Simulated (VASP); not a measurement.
Method: LDA (Ceperley-Alder, Perdew-Zunger), VASP's LDA PAW potentials (set 64) (plane waves; VASP 6.6.1).

VASP ran on this input.

**INCAR**
```
SYSTEM = PtS2
PREC = Accurate
ENCUT = 520
EDIFF = 1E-6
NELM = 100
ALGO = Normal
LREAL = .FALSE.
LASPH = .TRUE.
ISMEAR = 0
SIGMA = 0.05
LMAXMIX = 6
LWAVE = .FALSE.
LCHARG = .FALSE.
IBRION = 2
ISIF = 3
NSW = 60
EDIFFG = -0.02
```

### KPOINTS
```
Automatic mesh
0
Gamma
7 7 5
0 0 0
```

POSCAR:
```
PtS2
1
    1.7782386482    -3.0799997581     0.0000000000
    1.7782386482     3.0799997581    -0.0000000000
    0.0000000000    -0.0000000000     4.6231322526
Pt S
1 2
Direct
  0.0000000000   1.0000000000   1.0000000000
  0.3333330000   0.6666670000   0.2569835899
  0.6666670000   0.3333330000   0.7430164101
```

POTCAR, in this order: Pt S (LDA.64 set). Program: vasp_std.

The run wrote:

File OSZICAR:
```
       N       E                     dE             d eps       ncg     rms          rms(c)
DAV:   1     0.112867909192E+03    0.11287E+03   -0.10713E+04   976   0.132E+03
DAV:   2    -0.147051142172E+02   -0.12757E+03   -0.12501E+03  1240   0.252E+02
DAV:   3    -0.194859384986E+02   -0.47808E+01   -0.47484E+01  1212   0.522E+01
DAV:   4    -0.195370573360E+02   -0.51119E-01   -0.51104E-01  1205   0.594E+00
DAV:   5    -0.195378513512E+02   -0.79402E-03   -0.79400E-03  1247   0.713E-01    0.195E+01
DAV:   6    -0.184803932259E+02    0.10575E+01   -0.75372E+00   988   0.281E+01    0.126E+01
DAV:   7    -0.182520830625E+02    0.22831E+00   -0.13497E+00   981   0.130E+01    0.582E+00
DAV:   8    -0.182160051282E+02    0.36078E-01   -0.84259E-02  1142   0.235E+00    0.127E+00
DAV:   9    -0.182111216317E+02    0.48835E-02   -0.11245E-02  1100   0.116E+00    0.245E-01
DAV:  10    -0.182111483829E+02   -0.26751E-04   -0.15829E-03  1205   0.309E-01    0.817E-02
DAV:  11    -0.182111503688E+02   -0.19860E-05   -0.54386E-05  1198   0.732E-02    0.414E-02
DAV:  12    -0.182111490791E+02    0.12898E-05   -0.64921E-06  1163   0.259E-02    0.957E-03
DAV:  13    -0.182111487808E+02    0.29828E-06   -0.12690E-06   578   0.103E-02
   1 F= -.18211149E+02 E0= -.18211069E+02  d E =-.182111E+02
       N       E                     dE             d eps       ncg     rms          rms(c)
DAV:   1    -0.182115903983E+02   -0.44132E-03   -0.38568E-02   974   0.128E+00    0.144E-01
DAV:   2    -0.182115642511E+02    0.26147E-04   -0.17394E-03  1156   0.337E-01    0.621E-02
DAV:   3    -0.182115253334E+02    0.38918E-04   -0.84804E-05  1371   0.766E-02    0.313E-02
DAV:   4    -0.182115178878E+02    0.74456E-05   -0.33283E-05  1108   0.402E-02    0.950E-03
DAV:   5    -0.182115176211E+02    0.26676E-06   -0.39520E-06  1044   0.166E-02
   2 F= -.18211518E+02 E0= -.18211397E+02  d E =-.368840E-03
       N       E                     dE             d eps       ncg     rms          rms(c)
DAV:   1    -0.182117630759E+02   -0.24519E-03   -0.52785E-02   967   0.150E+00    0.167E-01
DAV:   2    -0.182117309222E+02    0.32154E-04   -0.23840E-03  1156   0.392E-01    0.719E-02
DAV:   3    -0.182116782250E+02    0.52697E-04   -0.11471E-04  1371   0.887E-02    0.361E-02
DAV:   4    -0.182116682207E+02    0.10004E-04   -0.45041E-05  1102   0.468E-02    0.112E-02
DAV:   5    -0.182116678600E+02    0.36067E-06   -0.53304E-06  1044   0.196E-02
   3 F= -.18211668E+02 E0= -.18211492E+02  d E =-.519079E-03
       N       E                     dE             d eps       ncg     rms          rms(c)
DAV:   1    -0.182118259717E+02   -0.15775E-03   -0.28479E-03   967   0.400E-01    0.554E-02
DAV:   2    -0.182117830464E+02    0.42925E-04   -0.29154E-04  1023   0.182E-01    0.338E-02
DAV:   3    -0.182117748962E+02    0.81502E-05   -0.16253E-05  1149   0.452E-02    0.132E-02
DAV:   4    -0.182117727736E+02    0.21226E-05   -0.16898E-05  1016   0.249E-02    0.630E-03
DAV:   5    -0.182117726842E+02    0.89306E-07   -0.76374E-07   529   0.662E-03
   4 F= -.18211773E+02 E0= -.18211587E+02  d E =-.104824E-03
       N       E                     dE             d eps       ncg     rms          rms(c)
DAV:   1    -0.182125570895E+02   -0.78432E-03   -0.25886E-02   960   0.121E+00    0.163E-01
DAV:   2    -0.182121638575E+02    0.39323E-03   -0.26327E-03  1009   0.549E-01    0.102E-01
DAV:   3    -0.182120894116E+02    0.74446E-04   -0.14774E-04  1163   0.136E-01    0.398E-02
DAV:   4    -0.182120699023E+02    0.19509E-04   -0.15340E-04   995   0.754E-02    0.190E-02
DAV:   5    -0.182120691421E+02    0.76019E-06   -0.73252E-06  1114   0.201E-02
   5 F= -.18212069E+02 E0= -.18211855E+02  d E =-.401282E-03
       N       E                     dE             d eps       ncg     rms          rms(c)
DAV:   1    -0.182145308174E+02   -0.24609E-02   -0.10380E-01   960   0.242E+00    0.324E-01
DAV:   2    -0.182129570105E+02    0.15738E-02   -0.10569E-02  1009   0.110E+00    0.206E-01
DAV:   3    -0.182126584506E+02    0.29856E-03   -0.59270E-04  1156   0.273E-01    0.800E-02
DAV:   4    -0.182125808667E+02    0.77584E-04   -0.61243E-04   995   0.151E-01    0.383E-02
DAV:   5    -0.182125778542E+02    0.30125E-05   -0.29003E-05  1114   0.401E-02    0.243E-02
DAV:   6    -0.182125779703E+02   -0.11610E-06   -0.31438E-06  1010   0.182E-02
   6 F= -.18212578E+02 E0= -.18212318E+02  d E =-.910110E-03
       N       E                     dE             d eps       ncg     rms          rms(c)
DAV:   1    -0.182210623427E+02   -0.84845E-02   -0.41630E-01   960   0.484E+00    0.649E-01
DAV:   2    -0.182146988634E+02    0.63635E-02   -0.42185E-02  1002   0.219E+00    0.398E-01
DAV:   3    -0.182135330680E+02    0.11658E-02   -0.22883E-03  1170   0.532E-01    0.157E-01
DAV:   4    -0.182132310191E+02    0.30205E-03   -0.23920E-03   988   0.296E-01    0.740E-02
DAV:   5    -0.182132176694E+02    0.13350E-04   -0.11379E-04  1100   0.812E-02    0.484E-02
DAV:   6    -0.182132181318E+02   -0.46238E-06   -0.12260E-05  1198   0.353E-02    0.249E-02
DAV:   7    -0.182132183095E+02   -0.17776E-06   -0.62069E-06  1128   0.212E-02
   7 F= -.18213218E+02 E0= -.18212932E+02  d E =-.155045E-02
       N       E                     dE             d eps       ncg     rms          rms(c)
DAV:   1    -0.182442763488E+02   -0.31058E-01   -0.16777E+00   960   0.974E+00    0.130E+00
DAV:   2    -0.182181267227E+02    0.26150E-01   -0.16984E-01   995   0.436E+00    0.765E-01
DAV:   3    -0.182136674443E+02    0.44593E-02   -0.88135E-03  1177   0.103E+00    0.297E-01
DAV:   4    -0.182124913092E+02    0.11761E-02   -0.87718E-03   995   0.572E-01    0.143E-01
DAV:   5    -0.182124514289E+02    0.39880E-04   -0.38891E-04  1135   0.151E-01    0.948E-02
DAV:   6    -0.182124521290E+02   -0.70016E-06   -0.43638E-05  1177   0.629E-02    0.475E-02
DAV:   7    -0.182124541441E+02   -0.20150E-05   -0.19213E-05  1205   0.374E-02    0.149E-02
DAV:   8    -0.182124536874E+02    0.45665E-06   -0.21848E-06   634   0.145E-02
   8 F= -.18212454E+02 E0= -.18212186E+02  d E =-.785827E-03
       N       E                     dE             d eps       ncg     rms          rms(c)
DAV:   1    -0.182319911965E+02   -0.19537E-01   -0.10031E+00   960   0.758E+00    0.103E+00
DAV:   2    -0.182167857786E+02    0.15205E-01   -0.10062E-01  1009   0.340E+00    0.621E-01
DAV:   3    -0.182141226222E+02    0.26632E-02   -0.52909E-03  1163   0.799E-01    0.255E-01
DAV:   4    -0.182133543916E+02    0.76823E-03   -0.59375E-03   995   0.468E-01    0.114E-01
DAV:   5    -0.182133154785E+02    0.38913E-04   -0.28644E-04  1086   0.125E-01    0.729E-02
DAV:   6    -0.182133157941E+02   -0.31558E-06   -0.27223E-05  1198   0.511E-02    0.361E-02
DAV:   7    -0.182133162669E+02   -0.47274E-06   -0.11109E-05  1184   0.263E-02    0.121E-02
DAV:   8    -0.182133161474E+02    0.11947E-06   -0.10056E-06   529   0.954E-03
   9 F= -.18213316E+02 E0= -.18213037E+02  d E =-.164829E-02
       N       E                     dE             d eps       ncg     rms          rms(c)
DAV:   1    -0.182133472322E+02   -0.30965E-04   -0.15182E-03   960   0.245E-01    0.275E-02
DAV:   2    -0.182133505995E+02   -0.33672E-05   -0.82439E-05  1254   0.725E-02    0.164E-02
DAV:   3    -0.182133498080E+02    0.79145E-06   -0.37583E-06   954   0.207E-02
  10 F= -.18213350E+02 E0= -.18213070E+02  d E =-.336606E-04
```

### OUTCAR
```
------------------------ aborting loop because EDIFF is reached ----------------------------------------
  FORCE on cell =-STRESS in cart. coord.  units (eV):
  Direction    XX          YY          ZZ          XY          YZ          ZX
  --------------------------------------------------------------------------------------
  Total        0.0039085      0.0039085     -0.0482786      0.0000000     -0.0000000      0.0000000
  in kB        0.1254941      0.1254941     -1.5501235      0.0000000     -0.0000000      0.0000000
  external PRESSURE =      -0.4330451 kB  Pullay stress =       0.0000000 kB
  volume of cell :       49.90
      direct lattice vectors                 reciprocal lattice vectors
     1.779908496 -3.082892019  0.000000000     0.280913317 -0.162185376  0.000000000
     1.779908496  3.082892019 -0.000000000     0.280913317  0.162185376 -0.000000000
    -0.000000000  0.000000000  4.546878866     0.000000000  0.000000000  0.219931084
 POSITION                                       TOTAL-FORCE (eV/Angst)
 -----------------------------------------------------------------------------------
      0.00000      0.00000      0.00000        -0.000000     -0.000000     -0.000000
      1.77991      1.02763      1.18974         0.000000     -0.000000     -0.013805
      1.77991     -1.02763      3.35714        -0.000000      0.000000      0.013805
 -----------------------------------------------------------------------------------
    total drift:                                0.000000     -0.000000      0.000000
  FREE ENERGIE OF THE ION-ELECTRON SYSTEM (eV)
  ---------------------------------------------------
  free  energy   TOTEN  =       -18.2133498080 eV

  energy  without entropy=      -18.2127899372  energy(sigma->0) =      -18.21306987

 reached required accuracy - stopping structural energy minimisation
```
(Selected blocks of OUTCAR.)

CONTCAR:
```
PtS2
   1.00000000000000
     1.7799084958125251   -3.0828920192052380    0.0000000000000000
     1.7799084958125251    3.0828920192052380   -0.0000000000000000
    -0.0000000000000000    0.0000000000000003    4.5468788662668631
  Pt              S
     1     2
Direct
     0.0000000000000000    0.0000000000000000    0.0000000000000000
     0.3333330000000032    0.6666669999999968    0.2616608554339753
     0.6666669999999968    0.3333330000000032    0.7383391445660246
```

**OUTCAR**
```
 val. band max:        8.2901548439   @ k =   0.0000   0.1429   0.2000

 cond. band min:       8.5528995087   @ k =   0.1429   0.1429   0.4000


 Fermi energy:         8.5026163753

 k-point     1 :       0.0000    0.0000    0.0000
  band No.  band energies     occupation
      1      -7.8343      2.00000
      2      -4.0351      2.00000
      3       0.4655      2.00000
      4       1.0324      2.00000
      5       1.0324      2.00000
      6       3.9993      2.00000
      7       3.9993      2.00000
      8       5.8789      2.00000
      9       6.7696      2.00000
     10       6.7697      2.00000
     11       8.5717      0.05074
     12       9.4776      0.00000
     13       9.4777      0.00000
     14      11.6493      0.00000
     15      13.4688      0.00000

 k-point     2 :       0.1429    0.0000    0.0000
  band No.  band energies     occupation
      1      -7.5702      2.00000
      2      -4.2534      2.00000
      3       0.7533      2.00000
      4       1.2049      2.00000
      5       1.3546      2.00000
      6       3.5858      2.00000
      7       3.8204      2.00000
      8       5.2230      2.00000
      9       6.4785      2.00000
     10       6.5833      2.00000
     11       7.7318      2.00000
     12       9.6402      0.00000
     13       9.7021      0.00000
     14      12.8746      0.00000
     15      14.2987      0.00000

 k-point     3 :       0.2857    0.0000    0.0000
  band No.  band energies     occupation
      1      -6.8542      2.00000
      2      -4.7189      2.00000
      3       1.4133      2.00000
      4       1.6007      2.00000
      5       1.8636      2.00000
      6       2.5727      2.00000
      7       3.6249      2.00000
      8       4.5104      2.00000
      9       5.8883      2.00000
     10       5.9650      2.00000
     11       6.5566      2.00000
     12       9.6965      0.00000
     13      10.2166      0.00000
     14      13.4017      0.00000
     15      15.3136      0.00000
...
```

Unless said otherwise, spin-orbit coupling is left out, though it shifts the bands of the heavy elements here.

The compound is PtS2 in the 1T layered structure. This run relaxes it. Symmetry was kept, so distortions that lower it aren't found. The start is the result of an earlier pass. The "val. band max" and "cond. band min" lines do not mark a gap here: band 11, the top valence band, lies above the Fermi energy at Γ and is nearly empty there. On this k-mesh the LDA cell, with its short c of 4.55 Å, is metallic, whereas real PtS2 is a semiconductor.
